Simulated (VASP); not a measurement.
Method: PBEsol GGA, VASP's PBE PAW potentials (set 64) (plane waves; VASP).

VASP ran on this input.

### POSCAR
```
Sn
1
    0.0000000000     3.1666336792     3.1666336792
    3.1666336792     0.0000000000     3.1666336792
    3.1666336792     3.1666336792     0.0000000000
Sn
2
Direct
  0.0000000000   0.0000000000   0.0000000000
  0.2500000000   0.2500000000   0.2500000000
```

INCAR:
```
SYSTEM = Sn
PREC = Accurate
ENCUT = 500
EDIFF = 1E-6
NELM = 100
ALGO = Normal
LREAL = .FALSE.
LASPH = .TRUE.
ISMEAR = 1
SIGMA = 0.1
GGA = PS
LMAXMIX = 4
LWAVE = .FALSE.
LCHARG = .FALSE.
IBRION = 2
ISIF = 3
NSW = 40
EDIFFG = -0.02
PSTRESS = 50
```

KPOINTS:
```
Regular mesh
0
Gamma
 10 10 10
```

POTCAR, in this order: Sn_d (PBE.64 set). Program: vasp_std.

Unless said otherwise, spin-orbit coupling is left out, though it shifts the bands of the heavy elements here.

Q: What does the run give for the energy per atom (σ→0), pressure, band gap (on the k-mesh)?

A: 
The energy per atom (σ→0) comes out as -4186 meV/atom and the band gap (on the k-mesh) is none (metal, semimetal or under 0.01 eV). The pressure is 4.98 GPa.

### OSZICAR
```
...
DAV:   6    -0.841338659242E+01    0.87470E-01   -0.49452E-02  2196   0.325E+00    0.210E+00
DAV:   7    -0.837019596868E+01    0.43191E-01   -0.73692E-02  1836   0.312E+00    0.178E-01
DAV:   8    -0.837128874722E+01   -0.10928E-02   -0.75415E-03  1790   0.115E+00    0.708E-02
DAV:   9    -0.837155107687E+01   -0.26233E-03   -0.37863E-04  2092   0.145E-01    0.165E-02
DAV:  10    -0.837155092166E+01    0.15521E-06   -0.19853E-05  2196   0.496E-02    0.691E-03
DAV:  11    -0.837155215844E+01   -0.12368E-05   -0.28251E-06  1374   0.121E-02    0.196E-03
DAV:  12    -0.837155227658E+01   -0.11814E-06   -0.14814E-07   938   0.574E-03
   1 F= -.63896470E+01 E0= -.63896536E+01  d E =-.638965E+01
```

The compound is Sn in the diamond structure, grey tin, stable below 13 °C at ambient pressure. It was relaxed first under an external pressure of 5 GPa, where white tin is the stable form, so the diamond structure is at best metastable here; a relaxation that keeps its symmetry can't turn it into white tin. With PSTRESS set, F and E0 in the last line of OSZICAR include the pressure-volume term; the energy per atom above leaves it out.
